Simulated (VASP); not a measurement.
Computed with LDA (Ceperley-Alder, Perdew-Zunger), VASP's LDA PAW potentials (set 64) (plane waves; VASP).

VASP input:

**INCAR**
```
SYSTEM = SiC
PREC = Accurate
ENCUT = 620
EDIFF = 1E-6
NELM = 100
ALGO = Normal
LREAL = .FALSE.
LASPH = .TRUE.
ISMEAR = 0
SIGMA = 0.05
LWAVE = .FALSE.
LCHARG = .FALSE.
IBRION = 2
ISIF = 3
NSW = 30
EDIFFG = -0.01
LATTICE_CONSTRAINTS = .FALSE. .FALSE. .TRUE.
```

### KPOINTS
```
Automatic mesh
0
Gamma
7 7 5
0 0 0
```

POSCAR:
```
SiC
1.0
  3.1251902168   0.0000000000   0.0000000000
  0.0000000000   3.1251902168   0.0000000000
  0.0000000000   0.0000000000   4.2603191518
Si C
2 2
direct
  0.0000000000   0.0000000000   0.0000000000
  0.5000000000   0.5000000000   0.5000000000
  0.5000000000   0.0000000000   0.2500000000
  0.0000000000   0.5000000000   0.7500000000
```

POTCAR, in this order: Si C (LDA.64 set). Program: vasp_std.

Output

File OSZICAR:
```
       N       E                     dE             d eps       ncg     rms          rms(c)
DAV:   1     0.372866418226E+02    0.37287E+02   -0.82155E+03   720   0.134E+03
DAV:   2    -0.339981098770E+02   -0.71285E+02   -0.65024E+02  1012   0.200E+02
DAV:   3    -0.372354307579E+02   -0.32373E+01   -0.32197E+01   936   0.426E+01
DAV:   4    -0.372752316916E+02   -0.39801E-01   -0.39766E-01   908   0.558E+00
DAV:   5    -0.372759613774E+02   -0.72969E-03   -0.72962E-03   904   0.701E-01    0.127E+01
DAV:   6    -0.334014501829E+02    0.38745E+01   -0.11649E+01   888   0.217E+01    0.582E+00
DAV:   7    -0.332872599505E+02    0.11419E+00   -0.10342E+00   924   0.683E+00    0.240E+00
DAV:   8    -0.332488273114E+02    0.38433E-01   -0.65333E-02   832   0.182E+00    0.639E-01
DAV:   9    -0.332445615943E+02    0.42657E-02   -0.88196E-03   892   0.686E-01    0.127E-01
DAV:  10    -0.332446080432E+02   -0.46449E-04   -0.52998E-04   868   0.182E-01    0.668E-02
DAV:  11    -0.332446091335E+02   -0.10903E-05   -0.20397E-05   916   0.426E-02    0.186E-02
DAV:  12    -0.332446077844E+02    0.13491E-05   -0.28471E-06   772   0.109E-02    0.609E-03
DAV:  13    -0.332446077058E+02    0.78600E-07   -0.72758E-07   520   0.543E-03
   1 F= -.33244608E+02 E0= -.33244608E+02  d E =-.332446E+02
       N       E                     dE             d eps       ncg     rms          rms(c)
DAV:   1    -0.332446901227E+02   -0.82338E-04   -0.20605E-03   856   0.413E-01    0.355E-02
DAV:   2    -0.332446714720E+02    0.18651E-04   -0.61874E-05   880   0.649E-02    0.183E-02
DAV:   3    -0.332446647882E+02    0.66839E-05   -0.14814E-05   916   0.273E-02    0.365E-03
DAV:   4    -0.332446642910E+02    0.49720E-06   -0.14888E-06   540   0.893E-03
   2 F= -.33244664E+02 E0= -.33244664E+02  d E =-.565852E-04
```

**OUTCAR**
```
------------------------ aborting loop because EDIFF is reached ----------------------------------------
  FORCE on cell =-STRESS in cart. coord.  units (eV):
  Direction    XX          YY          ZZ          XY          YZ          ZX
  --------------------------------------------------------------------------------------
  Total       -2.2182921     -2.2182921     -0.0085340      0.0000000     -0.0000000      0.0000000
  in kB      -85.3100281    -85.3100281     -0.3281984      0.0000000     -0.0000000      0.0000000
  external PRESSURE =     -56.9827515 kB  Pullay stress =       0.0000000 kB
  volume of cell :       41.66
      direct lattice vectors                 reciprocal lattice vectors
     3.125190217  0.000000000  0.000000000     0.319980523  0.000000000  0.000000000
     0.000000000  3.125190217  0.000000000     0.000000000  0.319980523  0.000000000
     0.000000000  0.000000000  4.265562595     0.000000000  0.000000000  0.234435664
  FREE ENERGIE OF THE ION-ELECTRON SYSTEM (eV)
  ---------------------------------------------------
  free  energy   TOTEN  =       -33.2446642910 eV

  energy  without entropy=      -33.2446642910  energy(sigma->0) =      -33.24466429

 reached required accuracy - stopping structural energy minimisation
```
(Selected blocks of OUTCAR.)

### CONTCAR
```
SiC
   1.00000000000000
     3.1251902168000001    0.0000000000000000    0.0000000000000000
     0.0000000000000000    3.1251902168000001    0.0000000000000000
     0.0000000000000000    0.0000000000000000    4.2655625948079834
  Si              C
     2     2
Direct
     1.0000000000000000    0.0000000000000000    0.0000000000000000
     0.5000000000000000    0.5000000000000000    0.5000000000000000
     0.5000000000000000    1.0000000000000000    0.2500000000000000
     1.0000000000000000    0.5000000000000000    0.7500000000000000
```

The compound is SiC in the zinc blende structure. This cell is a film held at an in-plane strain of +2 % and +2 %. Symmetry was kept, so distortions that lower it aren't found.
